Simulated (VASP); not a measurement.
Here is the system:

```yaml
crystal:
  lattice:
    - [0.00000, 3.03106, 3.03106]
    - [3.09292, -0.06186, 3.09292]
    - [3.09292, 3.09292, -0.06186]
  atoms:
    - { symbol: In, position: [0.00000, 0.00000, 0.00000] }
    - { symbol: As, position: [0.25000, 0.25000, 0.25000] }
```

Level of theory: PBE GGA, VASP's PBE PAW potentials (set 64) (plane waves; VASP 6.6.1). Settings: 480 eV cut-off, 10×10×10 Γ-centred mesh, first-order Methfessel-Paxton smearing of 0.10 eV, potentials In_d As.

Unless said otherwise, spin-orbit coupling is left out, though it shifts the bands of the heavy elements here.

Question: Predict the energy per atom (σ→0), band gap (on the k-mesh) with the smallest direct gap where there is one.

Answer: 
```json
{
  "band gap (on the k-mesh)": "0.04 eV",
  "smallest direct gap (on the k-mesh)": "0.04 eV",
  "energy per atom (σ→0)": "-3.852 eV/atom"
}
```

Only differences to runs with the same potentials and settings are physical.

The compound is InAs in the zinc blende structure. This cell was strained or had an atom moved on purpose.
